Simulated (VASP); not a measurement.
# TiAs (P4/mmm) in VASP: settings compared

The runs below take TiAs through single point, relaxation of cell and atoms, with BLYP+D3(BJ), revPBE, BLYP+D4, PBEsol, PBE.

Program: VASP 6.6.1. These are calculated values, not measurements. Logs are shortened: lines on timing, memory, paths and dates and some standing lists are left out, and cuts for length are marked.

## 1. The cell of the first run

The structure is tetragonal, space group P4/mmm (No. 123). Conventional cell: a = 3.576 Å, b = 3.576 Å, c = 2.817 Å, α = 90.00°, β = 90.00°, γ = 90.00°. Within 3.3 Å of Ti (site symmetry 4/mmm) lie 4 As at 2.53 Å and 2 Ti at 2.82 Å. Within 3.3 Å of As (site symmetry 4/mmm) lie 4 Ti at 2.53 Å and 2 As at 2.82 Å.

## 2. Single point, BLYP+D3(BJ)

The input, INCAR:

```
PREC = Accurate
ENCUT = 500
EDIFF = 1E-6
ISMEAR = -1
SIGMA = 0.05
LREAL = False
LASPH = True
NELM = 120
ALGO = Normal
ISIF = 2
LWAVE = False
LCHARG = True
GGA = B5
ALDAX = 1.0
AGGAX = 1.0
AGGAC = 1.0
ALDAC = 0.0
IVDW = 12
VDW_S6 = 1.0
VDW_S8 = 2.6996
VDW_A1 = 0.4298
VDW_A2 = 4.2359
LELF = True
LVHAR = True
NBANDS = 16
GGA_COMPAT = False
```

The input, KPOINTS:

```
Automatic mesh
0
Gamma
  8 8 9
```

The input, POSCAR:

```
TiAs
1.0
    3.5758546664      0.0000000000      0.0000000000
    0.0000000000      3.5758546664      0.0000000000
    0.0000000000      0.0000000000      2.8167996503
Ti As
1 1
Direct
    0.0000000000      0.0000000000      0.0000000000
    0.5000000000      0.5000000000      0.0000000000
```

Potentials or basis: VASP PAW PBE potentials, release 64 (Ti_sv, As).

Launch:

```
$ cat potpaw_PBE.64/Ti_sv/POTCAR potpaw_PBE.64/As/POTCAR > POTCAR
$ mpirun -np 1 vasp_std > vasp.out
```

OUTCAR:

```text
PREC = Accurate
   ENCUT = 500
   EDIFF = 1E-6
   ISMEAR = -1
   LREAL = False
   LASPH = True
   NELM = 120
   ISIF = 2
   GGA = B5
   IVDW = 12
 IVDW          = 12

 ion  position               nearest neighbor table
   1  0.000  0.000  0.000-   2 2.53   2 2.53   2 2.53   2 2.53
   2  0.500  0.500  0.000-   1 2.53   1 2.53   1 2.53   1 2.53

  LATTYP: Found a simple tetragonal cell.
 ALAT       =     3.5758546664
 C/A-ratio  =     0.7877276660

  Lattice vectors:

 A1 = (   3.5758546664,   0.0000000000,   0.0000000000)
 A2 = (   0.0000000000,   3.5758546664,   0.0000000000)
 A3 = (   0.0000000000,   0.0000000000,   2.8167996503)

Analysis of symmetry for initial positions (statically):
=====================================================================
 Subroutine PRICEL returns:
 Original cell was already a primitive cell.

 Routine SETGRP: Setting up the symmetry group for a
 simple tetragonal supercell.

 Subroutine GETGRP returns: Found 16 space group operations
 (whereof 16 operations were pure point group operations)
 out of a pool of 16 trial point group operations.

The static configuration has the point symmetry D_4h.

Analysis of symmetry for dynamics (positions and initial velocities):
=====================================================================
 Subroutine PRICEL returns:
 Original cell was already a primitive cell.

 Routine SETGRP: Setting up the symmetry group for a
 simple tetragonal supercell.

 Subroutine GETGRP returns: Found 16 space group operations
 (whereof 16 operations were pure point group operations)
 out of a pool of 16 trial point group operations.

The dynamic configuration has the point symmetry D_4h.

 Subroutine INISYM returns: Found 16 space group operations
 (whereof 16 operations are pure point group operations),
 and found     1 'primitive' translations

----------------------------------------------------------------------------------------

                                     Primitive cell

  volume of cell :      36.0177

  direct lattice vectors                    reciprocal lattice vectors
     3.575854666  0.000000000  0.000000000     0.279653424  0.000000000  0.000000000
     0.000000000  3.575854666  0.000000000     0.000000000  0.279653424  0.000000000
     0.000000000  0.000000000  2.816799650     0.000000000  0.000000000  0.355012825

  length of vectors
     3.575854666  3.575854666  2.816799650     0.279653424  0.279653424  0.355012825

  position of ions in fractional coordinates (direct lattice)
     0.000000000  0.000000000  0.000000000
     0.500000000  0.500000000  0.000000000

  ion indices of the primitive-cell ions
   primitive index   ion index
                 1           1
                 2           2

----------------------------------------------------------------------------------------

 KPOINTS: Automatic mesh

Automatic generation of k-mesh.
 Grid dimensions read from file:
 generate k-points for:    8    8    9

 Generating k-lattice:

  Cartesian coordinates                     Fractional coordinates (reciprocal lattice)
     0.034956678  0.000000000  0.000000000     0.125000000  0.000000000  0.000000000
     0.000000000  0.034956678  0.000000000     0.000000000  0.125000000  0.000000000
     0.000000000  0.000000000  0.039445869     0.000000000  0.000000000  0.111111111

  Length of vectors
     0.034956678  0.034956678  0.039445869

  Shift w.r.t. Gamma in fractional coordinates (k-lattice)
     0.000000000  0.000000000  0.000000000

 Subroutine IBZKPT returns following result:
 ===========================================

 Found     75 irreducible k-points:

 Following reciprocal coordinates:
            Coordinates               Weight
  0.000000  0.000000  0.000000      1.000000
  0.125000  0.000000  0.000000      4.000000
  0.250000  0.000000  0.000000      4.000000
  0.375000  0.000000  0.000000      4.000000
  0.500000  0.000000  0.000000      2.000000
  0.125000  0.125000  0.000000      4.000000
[... 16 lines left out ...]
  0.375000  0.125000  0.111111     16.000000
  0.500000  0.125000  0.111111      8.000000
 [... further k-points ...]
   k-points           NKPTS =     75   k-points in BZ     NKDIM =     75   number of bands    NBANDS=     16
   number of dos      NEDOS =    301   number of ions     NIONS =      2
   total plane-waves  NPLWV =  18816
   dimension x,y,z NGX =    28 NGY =   28 NGZ =   24
   dimension x,y,z NGXF=    56 NGYF=   56 NGZF=   48
   ions per type =               1   1
   NGX,Y,Z   is equivalent  to a cutoff of  13.02, 13.02, 14.16 a.u.
   NGXF,Y,Z  is equivalent  to a cutoff of  26.04, 26.04, 28.33 a.u.
 SYSTEM =  unknown system
   PREC   = accura    normal or accurate (medium, high low for compatibility)
   ISTART =      0    job   : 0-new  1-cont  2-samecut
   ICHARG =      2    charge: 1-file 2-atom 10-const
   ISPIN  =      1    spin polarized calculation?
   LNONCOLLINEAR =      F non collinear calculations
   LSORBIT =      F    spin-orbit coupling
   LASPH  =      T    aspherical Exc in radial PAW
   ENCUT  =  500.0 eV  36.75 Ry    6.06 a.u.   6.52  6.52  5.14*2*pi/ulx,y,z
   NELM   =    120;   NELMIN=  2; NELMDL= -5     # of ELM steps
   EDIFF  = 0.1E-05   stopping-criterion for ELM
   LREAL  =      F    real-space projection
   EDIFFG = 0.1E-04   stopping-criterion for IOM
   NSW    =      0    number of steps for IOM
   IBRION =     -1    ionic relax: 0-MD 1-quasi-New 2-CG
   NFREE  =      0    steps in history (QN), initial steepest desc. (CG)
   ISIF   =      2    stress and relaxation
   ISYM   =      2    0-nonsym 1-usesym 2-fastsym
   POTIM  = 0.5000    time-step for ionic-motion
   TEBEG  =    0.0;   TEEND  =   0.0 temperature during run
   PSTRESS=    0.0 pullay stress
   NELECT =      17.0000    total number of electrons
   NUPDOWN=      -1.0000    fix difference up-down
   EMIN   =  10.00;   EMAX   =-10.00  energy-range for DOS
   EFERMI =   0.00;   METHOD = LEGACY
   ISMEAR =    -1;   SIGMA  =   0.05  broadening in eV -4-tet -1-fermi 0-gaus
   EFERMI_NEDOS =   21; number of points for ismear=-14 and -15
   IALGO  =     38    algorithm
   IMIX   =      4    mixing-type and parameters
     AMIX     =   0.40;   BMIX     =  1.00
     AMIX_MAG =   1.60;   BMIX_MAG =  1.00
  volume/ion in A,a.u.               =      18.01       121.53
  Fermi-wavevector in a.u.,A,eV,Ry     =   1.274635  2.408711 22.105316  1.624695
  Thomas-Fermi vector in A             =   2.407392
   LORBIT       =      0    0 simple, 1 ext, 2 COOP (PROOUT), +10 PAW based schemes
   GGA     = B5    functional components
   LHFCALC =     F    Hartree Fock is set to
   AEXX    =    0.0000 exact exchange contribution
   IVDW    =    12    specifies the selected vdW correction
   LEPSILON=     F    determine dielectric tensor
   LRPA    =     F    only Hartree local field effects (RPA)
 non-spin polarized calculation
  energy-cutoff  :      500.00
  volume of cell :       36.02
 maximum number of plane-waves:       938
 NGX is ok and might be reduce to    28
   NGX = 13   NGY = 13   NGZ = 11

 number of electron      17.0000005 magnetization

 Free energy of the ion-electron system (eV)
  ---------------------------------------------------
  ext. energy  EPLUGINS =         0.00000000
  ---------------------------------------------------
  free energy    TOTEN  =       -11.17067188 eV

  energy without entropy =      -11.15264832  energy(sigma->0) =      -11.16166010

 E-fermi :   8.1322     XC(G=0): -10.3616

 val. band max:        8.1239658271   @ k =   0.3750   0.2500   0.2222
 cond. band min:       8.1492317054   @ k =   0.5000   0.3750   0.3333
 fundamental gap:      0.0252658782
 Fermi energy:         8.1322347144

 k-point     1 :       0.0000    0.0000    0.0000
  band No.  band energies     occupation
      1     -48.8264      2.00000
      2     -25.3351      2.00000
      3     -25.3351      2.00000
      4     -24.8784      2.00000
      5      -5.2248      2.00000
      6       6.4722      2.00000
[... 8 lines left out ...]
     15      16.9667      0.00000
     16      18.8260      0.00000

 k-point     2 :       0.1250    0.0000    0.0000
  band No.  band energies     occupation
      1     -48.8259      2.00000
      2     -25.3447      2.00000
      3     -25.3332      2.00000
      4     -24.8779      2.00000
      5      -5.0889      2.00000
      6       5.1887      2.00000
[... 8 lines left out ...]
     15      16.8420      0.00000
     16      18.7444      0.00000

 k-point     3 :       0.2500    0.0000    0.0000
  band No.  band energies     occupation
      1     -48.8247      2.00000
      2     -25.3677      2.00000
      3     -25.3288      2.00000
      4     -24.8768      2.00000
      5      -4.7235      2.00000
      6       3.5524      2.00000
[... 8 lines left out ...]
     15      17.0905      0.00000
     16      18.5961      0.00000

 k-point     4 :       0.3750    0.0000    0.0000
  band No.  band energies     occupation
      1     -48.8234      2.00000
      2     -25.3906      2.00000
      3     -25.3244      2.00000
      4     -24.8756      2.00000
      5      -4.2823      2.00000
      6       2.2610      2.00000
[... 8 lines left out ...]
     15      16.7357      0.00000
     16      18.1418      0.00000
[... 324 lines left out ...]
 k-point    22 :       0.2500    0.1250    0.1111
  band No.  band energies     occupation
      1     -48.8172      2.00000
      2     -25.3595      2.00000
      3     -25.3324      2.00000
      4     -24.9326      2.00000
      5      -4.4316      2.00000
      6       3.7449      2.00000
[... 8 lines left out ...]
     15      16.9101      0.00000
     16      17.6852      0.00000

 k-point    23 :       0.3750    0.1250    0.1111
  band No.  band energies     occupation
      1     -48.8160      2.00000
      2     -25.3821      2.00000
      3     -25.3280      2.00000
      4     -24.9313      2.00000
      5      -4.0398      2.00000
      6       2.5993      2.00000
[... 8 lines left out ...]
     15      15.8427      0.00000
     16      18.6310      0.00000

 k-point    24 :       0.5000    0.1250    0.1111
  band No.  band energies     occupation
      1     -48.8154      2.00000
      2     -25.3914      2.00000
      3     -25.3261      2.00000
      4     -24.9308      2.00000
      5      -3.8514      2.00000
      6       2.1483      2.00000
[... 8 lines left out ...]
     15      15.2073      0.00000
     16      18.7650      0.00000

 [... further k-points ...]

------------------------ aborting loop because EDIFF is reached ----------------------------------------

 Edisp (eV)   -2.51210

 E8    (eV) :    -1.8756

  FORCE on cell =-STRESS in cart. coord.  units (eV):
  Direction    XX          YY          ZZ          XY          YZ          ZX
  --------------------------------------------------------------------------------------
  -------------------------------------------------------------------------------------
  Total       0.11143     0.11143     0.06216     0.00000    -0.00000     0.00000
  in kB       4.95688     4.95688     2.76520     0.00000    -0.00000     0.00000
  external pressure =        4.23 kB  Pullay stress =        0.00 kB

 VOLUME and BASIS-vectors are now :
 -----------------------------------------------------------------------------
  energy-cutoff  :      500.00
  volume of cell :       36.02
      direct lattice vectors                 reciprocal lattice vectors
     3.575854666  0.000000000  0.000000000     0.279653424  0.000000000  0.000000000
     0.000000000  3.575854666  0.000000000     0.000000000  0.279653424  0.000000000
     0.000000000  0.000000000  2.816799650     0.000000000  0.000000000  0.355012825

 POSITION                                       TOTAL-FORCE (eV/Angst)
 -----------------------------------------------------------------------------------
      0.00000      0.00000      0.00000         0.000000      0.000000      0.000000
      1.78793      1.78793      0.00000         0.000000      0.000000      0.000000
 -----------------------------------------------------------------------------------
    total drift:                               -0.000000     -0.000000     -0.000000

  FREE ENERGIE OF THE ION-ELECTRON SYSTEM (eV)
  ---------------------------------------------------
  free  energy   TOTEN  =       -13.6827716978 eV

  energy  without entropy=      -13.6647481345  energy(sigma->0) =      -13.67375992
```

Wall time 53 s (1 thread of Intel Xeon 8481C, shared host); peak memory 0.18 GiB.

What came out:

```yaml
Free_energy: -13.6828 eV
Pressure: 0.4 GPa
Band_gap_on_the_k_mesh: zero (an odd number of electrons rules out a gap without spin polarisation)
Dispersion_energy_per_atom: -1.256 eV
```

Stress tensor (GPa, compression positive):
```
0.50 0.00 0.00
0.00 0.50 0.00
0.00 0.00 0.28
```

Caveat: the dispersion term is far too large for a dense solid, which distorts pressure and volume; the PAW data sets were made with another functional, which shifts forces and pressure a little; an odd number of electrons without spin polarisation forces a metal; a magnetic or distorted state may lie lower.

## 3. Relaxation of cell and atoms, revPBE

This run uses another cell than the first one, of 18.07 Å³/atom.

The input, INCAR:

```
SYSTEM = TiAs
ALGO     = Normal         ! electronic algorithm
EDIFF    = 1E-7           ! SCF threshold, eV
EDIFFG   = -0.01          ! ionic threshold
ENCUT    = 500            ! plane-wave cutoff, eV
GGA      = RE             ! functional
GGA_COMPAT= .FALSE.      
IBRION   = 2              ! ionic algorithm
ISIF     = 3              ! what is computed and relaxed
ISMEAR   = -1             ! smearing method
LASPH    = .TRUE.         ! aspherical terms in the spheres
LCHARG   = .FALSE.        ! write CHGCAR
LREAL    = .FALSE.        ! projectors in reciprocal space
LWAVE    = .FALSE.        ! write WAVECAR
NELM     = 120            ! most SCF steps
NELMIN   = 4            
NSW      = 60             ! ionic steps
PREC     = Accurate       ! precision mode
SIGMA    = 0.05           ! smearing width, eV
```

The input, KPOINTS:

```
k-points
0
G
  8 8 9
  0 0 0
```

The input, POSCAR:

```
TiAs
1.0
    3.5863300000      0.0000000000      0.0000000000
    0.0000000000      3.5863300000      0.0000000000
    0.0000000000      0.0000000000      2.8093200000
Ti As
1 1
Direct
    0.0000000000      0.0000000000      0.0000000000
    0.5000000000      0.5000000000      0.0000000000
```

Potentials or basis: VASP PAW PBE potentials, release 64 (Ti_sv, As).

Launch:

```
$ cat potpaw_PBE.64/Ti_sv/POTCAR potpaw_PBE.64/As/POTCAR > POTCAR
$ mpirun -np 1 vasp_std > vasp.out
```

Wall time 85 s (1 thread of Intel Xeon 8481C, shared host); peak memory 0.17 GiB.

The run converged. Its results:

```yaml
Free_energy: -12.3366 eV
Relaxed_volume: 19.45 Å³/atom
Relaxed_cell: a = 3.647 Å, b = 3.647 Å, c = 2.926 Å, α = 90.00°, β = 90.00°, γ = 90.00°
Space_group_after_relaxing_to_0.1_Å: P4/mmm (No. 123)
Energy_gained_by_relaxing: 30.1 meV/atom
Ionic_steps: 5
Pressure_after_relaxing: 0.0 GPa
Band_gap_on_the_k_mesh: zero (an odd number of electrons rules out a gap without spin polarisation)
```

The path:
```
step  energy change (eV)  largest force (eV/Å)  pressure (GPa)  volume (Å³)
   1              0.0000                0.0000            6.99        36.13
   2             -0.0379                0.0000           -3.53        40.41
   3             -0.0553                0.0000           -0.19        38.78
   4             -0.0602                0.0000            0.07        38.92
   5             -0.0603                0.0000            0.04        38.91
```

Final structure:
```
Ti As
1.0
     3.64680    0.00000    0.00000
     0.00000    3.64680    0.00000
     0.00000    0.00000    2.92560
Ti As
1 1
Direct
  0.00000 0.00000 0.00000
  0.50000 0.50000 0.00000
```

Levels at points of the mesh, in eV from the Fermi level:
```tsv
k point	band 6	band 7	band 8	band 9	band 10	band 11
(0.00, 0.00, 0.00)	-1.56	-1.54	-1.29	-1.29	0.19	1.82
(0.50, 0.00, 0.00)	-6.20	-3.22	-1.18	0.88	1.21	1.87
(0.50, 0.50, 0.00)	-4.50	-4.50	-1.32	1.43	1.50	1.50
```

Caveat: the PAW data sets were made with another functional, which shifts forces and pressure a little; an odd number of electrons without spin polarisation forces a metal; a magnetic or distorted state may lie lower.

## 4. Single point, BLYP+D4

This run uses another cell than the first one, of 19.03 Å³/atom.

The input, INCAR:

```
SYSTEM = TiAs
  PREC = Accurate
  ENCUT = 500
  EDIFF = 1E-6
  ISMEAR = -1
  SIGMA = 0.05
  LREAL = .False.
  LASPH = .True.
  NELM = 120
  ALGO = Normal
  ISIF = 2
  LWAVE = .False.
  LCHARG = .False.
  GGA = B5
  ALDAX = 1.0
  AGGAX = 1.0
  AGGAC = 1.0
  ALDAC = 0.0
  IVDW = 13
  VDW_S6 = 1.0
  VDW_S8 = 2.34076671
  VDW_A1 = 0.44488865
  VDW_A2 = 4.0933009
  NBANDS = 16
  GGA_COMPAT = .False.
```

The input, KPOINTS:

```
Automatic mesh
0
Gamma
  8 8 9
  0 0 0
```

The input, POSCAR:

```
TiAs
1.0
    3.6266710634      0.0000000000      0.0000000000
    0.0000000000      3.6266710634      0.0000000000
    0.0000000000      0.0000000000      2.8937192462
Ti As
1 1
Direct
    0.0000000000      0.0000000000      0.0000000000
    0.5000000000      0.5000000000      0.0000000000
```

Launch:

```
$ cat potpaw_PBE.64/Ti_sv/POTCAR potpaw_PBE.64/As/POTCAR > POTCAR
$ mpirun -np 1 vasp_std > vasp.out
```

Wall time 46 s (1 thread of Intel Xeon (Emerald Rapids), shared host); peak memory 0.18 GiB.

It converged, with:

```yaml
Free_energy: -12.5330 eV
Pressure: 0.4 GPa
Band_gap_on_the_k_mesh: zero (an odd number of electrons rules out a gap without spin polarisation)
Dispersion_energy_per_atom: -0.628 eV
```

Stress tensor (GPa, compression positive):
```
0.42 0.00 0.00
0.00 0.42 0.00
0.00 0.00 0.23
```

Levels at points of the mesh, in eV from the Fermi level:
| k point | band 5 | band 6 | band 7 | band 8 | band 9 | band 10 | band 11 | band 12 |
| --- | --- | --- | --- | --- | --- | --- | --- | --- |
| (0.00, 0.00, 0.00) | -13.04 | -1.59 | -1.50 | -1.29 | -1.29 | 0.16 | 1.83 | 1.83 |
| (0.50, 0.00, 0.00) | -11.96 | -6.13 | -3.29 | -1.28 | 0.90 | 1.20 | 1.88 | 4.51 |
| (0.50, 0.50, 0.00) | -11.79 | -4.41 | -4.41 | -1.38 | 1.41 | 1.52 | 1.52 | 1.87 |

Caveat: the PAW data sets were made with another functional, which shifts forces and pressure a little; an odd number of electrons without spin polarisation forces a metal; a magnetic or distorted state may lie lower.

(Continued in part 2 of 2.)

The gap in the log of VASP goes by the Fermi energy; the results here count the filled bands.